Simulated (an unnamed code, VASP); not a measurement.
# CF (F-CC-F chair bilayer, AB) in two plane-wave programs

One calculation is typed for both programs; each brings its own data sets. How far apart do they land? The structure shown is the start of the unnamed-code relaxation below; VASP solves that cell, so the two are compared at the walk's first step.

Main program and level: unnamed code; plane waves, with VASP 6.6.1 beside it; PBE with D3(BJ).

## Step 1: The starting structure

The cell holds 8 atoms: 4 F and 4 C. Its edges and angles: a = 2.508 Å, b = 2.508 Å, c = 49.033 Å, α = 90.0°, β = 90.0°, γ = 120.0°. Vacuum lies along c.

## Step 2: unnamed code: relaxation, PBE with D3(BJ)

The unnamed code runs on its PAW soft_1 files.

The two programs are compared at the cell with which this relaxation starts, whose forces are those of its first step.

input.yaml reads:

```yaml
crystal:
  lattice:
    - [2.508, 0.0, 0.0]
    - [-1.254, 2.1719917127, 0.0]
    - [0.0, 0.0, 49.0333333347]
  atoms:
    - { symbol: F, position: [0.6666666667, 0.3333333333, 0.407885792] }
    - { symbol: C, position: [0.6666666667, 0.3333333333, 0.4350101972] }
    - { symbol: C, position: [0.3333333333, 0.6666666667, 0.4453433039] }
    - { symbol: F, position: [0.3333333333, 0.6666666667, 0.4724677091] }
    - { symbol: F, position: [0.0, 0.0, 0.5275322909] }
    - { symbol: C, position: [0.0, 0.0, 0.5546566961] }
    - { symbol: C, position: [0.6666666667, 0.3333333333, 0.5649898028] }
    - { symbol: F, position: [0.6666666667, 0.3333333333, 0.592114208] }
  periodic: [true, true, false]
kpoints:
  mp_grid: { grid: [18, 18, 1] }
hamiltonian:
  xc: pbe
  dispersion: d3bj
  pseudopotentials: { kind: paw, paw: { folder: soft_1 } }
scf:
  occupations: { method: fermi_dirac, width: 0.05 }
  convergence: { dr2_threshold: 1.0e-09 }
relax:
  f_tol: 0.004
  max_steps: 90
  cell: {}
output:
  write_potential: true
  write_density: true
  volumetric_format: npy
```

Command:

```
> dft run input.yaml --threads 4 --pin off --max-ram 6144MiB --backend cpu --events-out ev --progress --plain --runs-dir out
```

Numbers of over 12 decimals in the logs are rounded to 6 here.

The log of the run:

```text
Warning: relax.cell: scf.convergence.dr2_threshold = 1e-9 eV is looser than the 2.20831122508e-10 eV advised for a relaxation that steers and ends on the stress (1e-10 eV for each atom of the cell: 8, times the square of relax.cell.stress_2d_tol = 0.05 N/m over 19.0 Å (the atoms' height at the walk's start and 5 Å past either face), 2.627e-2 GPa, over a crystal's default 0.05). What an SCF threshold leaves in a stress goes as its square root, and in the free energy as the threshold itself, and one threshold admits the most on a small cell: [figures from the program's tests cut] Set scf.convergence.dr2_threshold to 2.20831122508e-10 eV or tighter. [rest of the remark cut]
Engine: dft, aarch64-unknown-linux-gnu
Pseudopotentials: kind: paw
Pseudopotential: F, paw, valence charge 7, recommended cutoff 420 eV (normal), soft_1/F.paw
Pseudopotential: C, paw, valence charge 4, recommended cutoff 420 eV (normal), soft_1/C.paw
Functional definition: PBE
  parameter kappa = 0.804
  parameter beta = 0.066725
  exchange = pbe_x(kappa = kappa, mu = beta*pi^2/3)
  correlation = pbe_c(beta = beta)
Crystal: 8 atoms, lattice volume = 267.102 Å³
Basis set: ecut = 420 eV, 5233 PW (Γ), exchange–correlation on 36×36×720 points (8 copies of the dense FFT grid, shifted against one another)
Bands: 30, of which v1, the nominal top of the filled ones, is band 22 counted from 1 (21 counted from 0)
Symmetry: 12 space group operations
Space group: P-3m1 (ITA 164), of the structure as read, at distance tolerance 6.4e-5 Å
k-points: 37 of 324
Non-local potential: F, projectors of the file, l = 0: 2, l = 1: 2, l = 2: 1
Non-local potential: C, projectors of the file, l = 0: 2, l = 1: 2, l = 2: 1
PAW form: soft (Blöchl's): semilocal exchange-correlation on the pseudo side does not see the compensation charge
PAW one-centre angular grid: F, 110 points (default); XC on 64 Gauss nodes
PAW one-centre angular grid: C, 110 points (default); XC on 64 Gauss nodes
Initial density: superposition of atomic densities (neutral atoms: chi_scale 0, normalization atom)
Initial wavefunctions: pseudopotential atomic-orbital guess
Functional: x = pbe(κ = 0.804, μ = 0.219515), c = pbe(β = 0.066725)
SCF iter   1: F=—  HF=-4234.624459 eV  |F-HF|=—  |Δ(HF+E_count)|=         —  Δρ=6.72e-2  dr2=5.45e0  ethr=3.10e-3  ⟨swp⟩=11.9  Hψ=8203  notcnv=0  defer=16
preconditioner: auto → Resta (q_TF=auto, 2.020 Å⁻¹)  ε∞=1.6  [insulator: Δε(μ)=3.782 eV  Ē_g=19.753 eV  σ=0.050 eV  W_gap=1.00  n_scr=30 (ndim 8)  ℏωp=15.1 eV  f_vac=0.759  D(μ)=0.00/eV (n_scr^D=0)  ε∞_Penn≈1.6  vacuum switching on, ρ_ref=2.8e-2 e/Å³]
SCF iter   2: F=—  HF=-4233.095567 eV  |F-HF|=—  |Δ(HF+E_count)|=    1.53e0  Δρ=2.92e-2  dr2=9.25e-1  ethr=3.10e-3  ⟨swp⟩=3.4  Hψ=2636  notcnv=0  defer=108
SCF iter   3: F=—  HF=-4232.945186 eV  |F-HF|=—  |Δ(HF+E_count)|=   1.50e-1  Δρ=1.22e-2  dr2=2.84e-1  ethr=2.10e-3  ⟨swp⟩=4.2  Hψ=3190  notcnv=0  defer=114
SCF iter   4: F=—  HF=-4232.880425 eV  |F-HF|=—  |Δ(HF+E_count)|=   6.48e-2  Δρ=2.04e-3  dr2=4.37e-3  ethr=6.45e-4  ⟨swp⟩=3.5  Hψ=2465  notcnv=0  defer=114
SCF iter   5: F=—  HF=-4232.881694 eV  |F-HF|=—  |Δ(HF+E_count)|=   1.27e-3  Δρ=3.43e-4  dr2=1.26e-4  ethr=9.94e-6  ⟨swp⟩=3.3  Hψ=2719  notcnv=0  defer=114
SCF iter   6: F=—  HF=-4232.881749 eV  |F-HF|=—  |Δ(HF+E_count)|=   5.50e-5  Δρ=1.66e-4  dr2=8.44e-5  ethr=2.87e-7  ⟨swp⟩=3.4  Hψ=2398  notcnv=0  defer=114
SCF iter   7: F=—  HF=-4232.881729 eV  |F-HF|=—  |Δ(HF+E_count)|=   1.93e-5  Δρ=6.24e-5  dr2=7.68e-6  ethr=1.92e-7  ⟨swp⟩=2.6  Hψ=1724  notcnv=0  defer=114
SCF iter   8: F=—  HF=-4232.881725 eV  |F-HF|=—  |Δ(HF+E_count)|=   4.79e-6  Δρ=1.43e-5  dr2=3.51e-7  ethr=1.74e-8  ⟨swp⟩=3.6  Hψ=2271  notcnv=0  defer=114
SCF iter   9: F=—  HF=-4232.881670 eV  |F-HF|=—  |Δ(HF+E_count)|=   5.40e-5  Δρ=3.06e-6  dr2=2.03e-8  ethr=7.98e-10  ⟨swp⟩=3.5  Hψ=2381  notcnv=0  defer=114
SCF iter  10: F=-4232.881670 eV  HF=-4232.881670 eV  |F-HF|=5.73e-10  |Δ(HF+E_count)|=   2.10e-9  Δρ=5.29e-7  dr2=2.92e-10  ethr=2.27e-12  ⟨swp⟩=10.3  Hψ=9759  notcnv=0
SCF 1 converged in 10 iterations: F = -4232.881670 eV  dr2 = 2.92e-10
  greatest PAW one-centre occupation: 0.934 electrons in one spin orbital (limit 2), on the F atom at site 4 (counted from 0), in its partial waves of l = 0
[...]
SCF iter   7: F=-4233.275402 eV  HF=-4233.275402 eV  |F-HF|=1.14e-10  |Δ(HF+E_count)|=  4.92e-10  Δρ=3.91e-7  dr2=2.56e-10  ethr=2.27e-12  ⟨swp⟩=10.8  Hψ=8230  notcnv=0
SCF 10 converged in 7 iterations: F = -4233.275402 eV  dr2 = 2.56e-10
relax step  10: F+E_penalty+E_count = -4233.27540241 eV  Δ(F+E_penalty+E_count) = +6.673e-5 eV  max|allowed force component| = 4.044e-4 eV/Å  Δτ_max = 0.0016 Å  P = +0.007 N/m  Ω = 286.551 Å³  energy of the carried Pulay correction = -1.428e-3 eV  fix = [c, alpha, beta]  reactions: c +0.000 N/m  (7 SCF iters, accepted)
iter 1 solved again at ethr=1.61e-7 eV; its pass at ethr=3.10e-3 eV (dr2=7.07e-5 eV) is discarded
SCF iter   1: F=—  HF=-4233.276635 eV  |F-HF|=—  |Δ(HF+E_count)|=         —  Δρ=3.02e-5  dr2=2.78e-7  ethr=1.61e-7  ⟨swp⟩=5.7  Hψ=13252  notcnv=0
preconditioner: auto → Resta (q_TF=auto, 1.996 Å⁻¹)  ε∞=1.6  [insulator: Δε(μ)=3.085 eV  Ē_g=18.387 eV  σ=0.050 eV  W_gap=1.00  n_scr=30 (ndim 8)  ℏωp=14.6 eV  f_vac=0.760  D(μ)=0.00/eV (n_scr^D=0)  ε∞_Penn≈1.6  vacuum switching on, ρ_ref=2.5e-2 e/Å³]
SCF iter   2: F=—  HF=-4233.276820 eV  |F-HF|=—  |Δ(HF+E_count)|=   1.86e-4  Δρ=1.37e-5  dr2=6.86e-8  ethr=6.32e-10  ⟨swp⟩=3.6  Hψ=2856  notcnv=0
SCF iter   3: F=—  HF=-4233.276894 eV  |F-HF|=—  |Δ(HF+E_count)|=   7.35e-5  Δρ=5.02e-6  dr2=2.12e-8  ethr=1.56e-10  ⟨swp⟩=3.2  Hψ=2337  notcnv=0
iter 4 met the thresholds in force, and the SCF goes on: an eigenvalue changes by 16.14 meV, over its tolerance of 1.17 meV (output.eigenvalues, Limitations)
SCF iter   4: F=-4233.276908 eV  HF=-4233.276907 eV  |F-HF|=1.25e-6  |Δ(HF+E_count)|=   1.34e-5  Δρ=7.98e-7  dr2=6.20e-10  ethr=2.27e-12  ⟨swp⟩=19.8  Hψ=11512  notcnv=0
SCF iter   5: F=-4233.276908 eV  HF=-4233.276908 eV  |F-HF|=6.16e-9  |Δ(HF+E_count)|=   1.25e-6  Δρ=2.54e-7  dr2=2.28e-10  ethr=1.41e-12  ⟨swp⟩=11.8  Hψ=8598  notcnv=0
SCF 11 converged in 5 iterations: F = -4233.276908 eV  dr2 = 2.28e-10
relax step  11: F+E_penalty+E_count = -4233.27690845 eV  Δ(F+E_penalty+E_count) = -1.506e-3 eV  max|allowed force component| = 2.901e-4 eV/Å  Δτ_max = 0.0000 Å  P = +0.030 N/m  Ω = 286.551 Å³  fix = [c, alpha, beta]  reactions: c +0.000 N/m  stress off target by 3.02e-2 N/m on what of the cell is left free  SCF on the basis re-selected at this cell (its energy is not comparable with the rows above)  (5 SCF iters)
basis re-selected at this cell: Δ(F+E_penalty+E_count) = -1.506e-3 eV, ΔP = +0.023 N/m vs the last step (what re-selecting the basis moved, of the pressure what is left beyond the Pulay correction that the steps carried, after the strain that the cell walked since its last selection, with what the two solves' SCF thresholds leave and, on support functions, any second-order correction that the steps lacked; it is no m [...]
WARN: The output density's exchange-correlation potential varies sharply where the density is thin. Do not read a vacuum level from v_tot or v_xc, or from such a field of the output density. On a cell that repeats whose density bears no net charge and no dipole along the vacuum's axis use v_es (v_loc + v_h of the components); under efield.dipole_correction with no amplitude use v_es + v_field, which holds any externa [...]
SCF converged after 5 iterations
an eigenvalue changed by more than its tolerance at an iteration that met the thresholds in force, so the SCF went on 1 time: the last check found none over its tolerance
Free energy (F): -4233.276908 eV
Harris-Foulkes:  -4233.276908 eV  (|F-HF|=6.16e-9)
Internal energy: -4233.276908 eV  (E = F + TS)
E sigma→0 (E₀):  -4233.276908 eV
Fermi energy:    -6.118675 eV
--- Per-component energies (eV) ---
  E_band       = -764.737817
  E_kinetic    = 1138.211780
  E_local      = -257568.648621  (includes V_loc(G=0)·N_el)
  E_nonlocal   = 440.049397
  E_hartree    = 128084.584676
  E_xc         = -493.222729
  E_vxc        = -623.376960  (∫ρ·V_xc dr)
  E_paw        = -1217.971845  (= ΣΔE_a)
  E_vpaw       = -320.143059  (= ΣTr[D̂ρ^β])
  E_aug_tail   = 0.002890  (compensation charges beyond the density's cutoff)
  E_ewald      = 125384.362738
  E_disp       = -0.645194  (pairwise vdW)
  E_smearing   = -0.000000  (= −TS)
  E_closure    = 0.000000  (closes the sum)
  Σ components = -4233.276908   (vs F -4233.276908, Δ=0.00e0)
--- Forces (eV/Å), atoms counted from 1 ---
  atom   1  F      0.00000000    -0.00000000    -0.00022539
  atom   2  C      0.00000000     0.00000000    -0.00015449
  atom   3  C      0.00000000    -0.00000000    -0.00005868
  atom   4  F     -0.00000000     0.00000000    -0.00029009
  atom   5  F      0.00000000    -0.00000000     0.00029009
  atom   6  C      0.00000000     0.00000000     0.00005868
  atom   7  C      0.00000000    -0.00000000     0.00015449
  atom   8  F      0.00000000     0.00000000     0.00022539
  max |Σ_I F_I| component: 4.63e-18 eV/Å
--- 2D stress c σ (N/m, compression-positive) ---
        0.030185      -0.000000       0.000000
       -0.000000       0.030185       0.000000
        0.000000       0.000000       0.000000
  P = ½ c Tr σ = 0.0302 N/m
--- Band table (eV; the first three rows and the last of 37) ---
  k-point 0: bands = [... 18 lower, -7.7104, -7.7104, -7.7034, -7.7034, -4.6188, -4.3470, -0.3051, -0.3051, ... 4 higher]
  k-point 1: bands = [... 18 lower, -7.9304, -7.9232, -7.7882, -7.7804, -4.4408, -4.1673, -0.2887, -0.2807, ... 4 higher]
  k-point 2: bands = [... 18 lower, -8.4692, -8.4631, -7.9882, -7.9786, -4.0239, -3.7580, -0.2368 (-0.2367°), -0.2057 (-0.2057°), ... 4 higher]
  k-point 36: bands = [... 18 lower, -11.3700, -11.3140, -10.7053, -10.7053, 1.2155, 1.2199, 1.2199, 1.2266, ... 4 higher]
  ° read free of the cell's end (the report's vacuum.weakly_bound_levels)
--- Relaxed structure (9 steps of the walk, 9 accepted, 2 SCFs on fresh bases) ---
  F+E_penalty+E_count = -4233.27690845 eV   max|allowed force component| = 2.901e-4 eV/Å   (the final SCF, on the basis selected at the relaxed cell)
  cell:  # Å, volume = 286.5506 Å³
    - [2.597704, 0, 0]
    - [-1.298852, 2.249678, 0]
    - [0, 0, 49.0333333347]
  atoms:
    - { symbol: F, position: [0.666667, 0.333333, 0.406445] }
    - { symbol: C, position: [0.666667, 0.333333, 0.434433] }
    - { symbol: C, position: [0.333333, 0.666667, 0.444464] }
    - { symbol: F, position: [0.333333, 0.666667, 0.472445] }
    - { symbol: F, position: [2.312964634097209e-18, 1.3877787809430065e-17, 0.527555] }
    - { symbol: C, position: [2.312964634097217e-18, 1.3877787809430072e-17, 0.555536] }
    - { symbol: C, position: [0.666667, 0.333333, 0.565567] }
    - { symbol: F, position: [0.666667, 0.333333, 0.593555] }
```

Run time: 54 s. Hardware: 4 threads of Arm Neoverse V2, shared host; peak memory 0.75 GiB.

The column dr2 measures how far the density is from self-consistency, as an energy; F and HF (Harris–Foulkes) agree once it is small.

(Continued in part 2 of 2.)

[Lines on the potential files, build, host, timing and source positions are cut from VASP's logs without a mark.]

[Logs are printed without paths, hosts, clocks, repeated set-up lines and the standing remarks that a program may print on its own settings, such as how far it seeks lower states.]

[Hosts, paths, dates, database ids (printed as entryN), source tags and the programs' standing remarks are cut or masked in the printed files.]

[VASP runs that did not converge can be left out without a line of their own.]
